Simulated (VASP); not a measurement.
Calculation: PBEsol GGA, VASP's PBE PAW potentials (set 64) (plane waves; VASP).

A VASP calculation is set up with these files.

File KPOINTS:
```
Automatic mesh
0
Gamma
8 8 8
0 0 0
```

POSCAR:
```
Li2S
1
    0.0000000000     2.8284777697     2.8284777697
    2.8284777697     0.0000000000     2.8284777697
    2.8284777697     2.8284777697     0.0000000000
Li S
2 1
Direct
  0.2500000000   0.2500000000   0.2500000000
  0.7500000000   0.7500000000   0.7500000000
  0.0000000000   0.0000000000   0.0000000000
```

**INCAR**
```
# general
SYSTEM   = Li2S
PREC     = Accurate
ENCUT    = 520   # plane-wave cut-off (eV)
LREAL    = .FALSE.
LASPH    = .TRUE.   # aspherical one-centre terms

# electronic loop
EDIFF    = 1E-8
NELM     = 100
ALGO     = Normal   # blocked Davidson

# smearing
ISMEAR   = 0   # Gaussian
SIGMA    = 0.01   # width (eV)

# functional
GGA      = PS

# ions
IBRION   = 8   # DFPT with symmetry
NSW      = 1

# output
LWAVE    = .FALSE.
LCHARG   = .FALSE.

# other
LEPSILON = .TRUE.
```

POTCAR, in this order: Li_sv S (PBE.64 set). Program: vasp_std.

Output

### OUTCAR
```


 HEAD OF MICROSCOPIC STATIC DIELECTRIC TENSOR (INDEPENDENT PARTICLE, excluding Hartree and local field effects)
 ------------------------------------------------------
           4.447544     0.000000    -0.000000
          -0.000000     4.447544     0.000000
          -0.000000     0.000000     4.447544
 ------------------------------------------------------

 MACROSCOPIC STATIC DIELECTRIC TENSOR (including local field effects in DFT)
 ------------------------------------------------------
           3.976499     0.000000     0.000000
          -0.000000     3.976499    -0.000000
           0.000000    -0.000000     3.976499
 ------------------------------------------------------

 PIEZOELECTRIC TENSOR (including local field effects)  for field in x, y, z        (e  Angst)
          XX          YY          ZZ          XY          YZ          ZX
  --------------------------------------------------------------------------------
  x     0.00000     0.00000     0.00000     0.00000     0.00000     0.00000
  y     0.00000     0.00000     0.00000     0.00000     0.00000     0.00000
  z     0.00000     0.00000     0.00000     0.00000     0.00000     0.00000

 PIEZOELECTRIC TENSOR (including local field effects)  for field in x, y, z        (C/m^2)
          XX          YY          ZZ          XY          YZ          ZX
  --------------------------------------------------------------------------------
  x     0.00000     0.00000     0.00000     0.00000     0.00000     0.00000
  y     0.00000     0.00000     0.00000     0.00000     0.00000     0.00000
  z     0.00000     0.00000     0.00000     0.00000     0.00000     0.00000

 BORN EFFECTIVE CHARGES (including local field effects) (in |e|, cummulative output)
 ---------------------------------------------------------------------------------
 ion    1
    1     0.93294    -0.00000     0.00000
    2     0.00000     0.93294     0.00000
    3     0.00000     0.00000     0.93294
 ion    2
    1     0.93294     0.00000    -0.00000
    2     0.00000     0.93294    -0.00000
    3    -0.00000    -0.00000     0.93294
 ion    3
    1    -1.86588    -0.00000     0.00000
    2     0.00000    -1.86588     0.00000
    3     0.00000     0.00000    -1.86588
```
(Selected blocks of OUTCAR.)

### OUTCAR
```
 val. band max:        1.5482759143   @ k =   0.0000   0.0000   0.0000

 cond. band min:       4.7523914561   @ k =   0.5000   0.5000   0.0000


 Fermi energy:         1.6413912183

 k-point     1 :       0.0000    0.0000    0.0000
  band No.  band energies     occupation
      1     -41.9137      2.00000
      2     -41.8639      2.00000
      3      -9.5284      2.00000
      4       1.5483      2.00000
      5       1.5483      2.00000
      6       1.5483      2.00000
      7       5.7656      0.00000
      8       7.7058      0.00000
      9       7.7058      0.00000
     10       7.7058      0.00000

 k-point     2 :       0.1250    0.0000    0.0000
  band No.  band energies     occupation
      1     -41.9116      2.00000
      2     -41.8656      2.00000
      3      -9.4691      2.00000
      4       0.9219      2.00000
      5       1.4558      2.00000
      6       1.4558      2.00000
      7       6.2061      0.00000
      8       7.9477      0.00000
      9       7.9477      0.00000
     10       8.0787      0.00000

 k-point     3 :       0.2500    0.0000    0.0000
  band No.  band energies     occupation
      1     -41.9058      2.00000
      2     -41.8707      2.00000
      3      -9.3165      2.00000
      4      -0.2135      2.00000
      5       1.2566      2.00000
      6       1.2566      2.00000
      7       6.8847      0.00000
      8       8.2734      0.00000
      9       8.2734      0.00000
     10       8.9470      0.00000

 k-point     4 :       0.3750    0.0000    0.0000
  band No.  band energies     occupation
      1     -41.8973      2.00000
      2     -41.8783      2.00000
      3      -9.1478      2.00000
      4      -1.1122      2.00000
      5       1.0837      2.00000
      6       1.0837      2.00000
      7       7.4290      0.00000
      8       8.1586      0.00000
      9       8.1586      0.00000
     10       9.6517      0.00000

 k-point     5 :       0.5000    0.0000    0.0000
...
```

The compound is Li2S in the antifluorite structure. It was relaxed first.
